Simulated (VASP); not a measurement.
OSZICAR of a VASP run on TiAl (L1_0):

File OSZICAR:
```
       N       E                     dE             d eps       ncg     rms          rms(c)
DAV:   1     0.799128926295E+02    0.79913E+02   -0.65341E+03  5402   0.117E+03
DAV:   2    -0.858195303067E+01   -0.88495E+02   -0.85929E+02  5504   0.306E+02
DAV:   3    -0.135557345939E+02   -0.49738E+01   -0.47353E+01  8199   0.728E+01
DAV:   4    -0.137192766659E+02   -0.16354E+00   -0.16217E+00  6810   0.114E+01
DAV:   5    -0.137253516085E+02   -0.60749E-02   -0.60716E-02  7827   0.204E+00    0.100E+01
DAV:   6    -0.123090260124E+02    0.14163E+01   -0.11746E+01  6604   0.380E+01    0.325E+00
DAV:   7    -0.121947337495E+02    0.11429E+00   -0.97670E-01  6275   0.109E+01    0.197E+00
DAV:   8    -0.121839388766E+02    0.10795E-01   -0.12745E-01  5995   0.386E+00    0.445E-01
DAV:   9    -0.121828868472E+02    0.10520E-02   -0.20643E-02  6444   0.189E+00    0.227E-01
DAV:  10    -0.121829969265E+02   -0.11008E-03   -0.13236E-03  6716   0.416E-01    0.533E-02
DAV:  11    -0.121829837501E+02    0.13176E-04   -0.27751E-04  6865   0.184E-01    0.404E-02
DAV:  12    -0.121829845199E+02   -0.76983E-06   -0.19345E-05  6217   0.470E-02    0.952E-03
DAV:  13    -0.121829842783E+02    0.24160E-06   -0.94715E-07  3805   0.141E-02
   1 F= -.12182984E+02 E0= -.12182122E+02  d E =-.172496E-02
```

Question: Which electronic solver shows in the log?

Answer: It is blocked Davidson (ALGO = Normal, or the opening steps of other solvers). The INCAR had ALGO = Normal.

Question: Can the final energy be trusted as converged?

Answer: The run converged. It stopped with EDIFF = 1E-6, NELM = 100 (PBE GGA, plane waves, VASP's PBE PAW potentials (set 64)). The cell is charged, with a uniform compensating background.

The compound is TiAl in the L1_0 structure. The cell was not relaxed at this level: it is distorted from tetragonal to orthorhombic, and atoms are displaced from their ideal sites. The run is one of a series of settings (ISMEAR = 0, NELECT = 15.02, SIGMA = 0.05 against the base run), some of them coarse on purpose. The cell holds 15.02 electrons, 0.02 more than when neutral. Such a fractional count leaves a band partly filled, so the run can only give a metal.
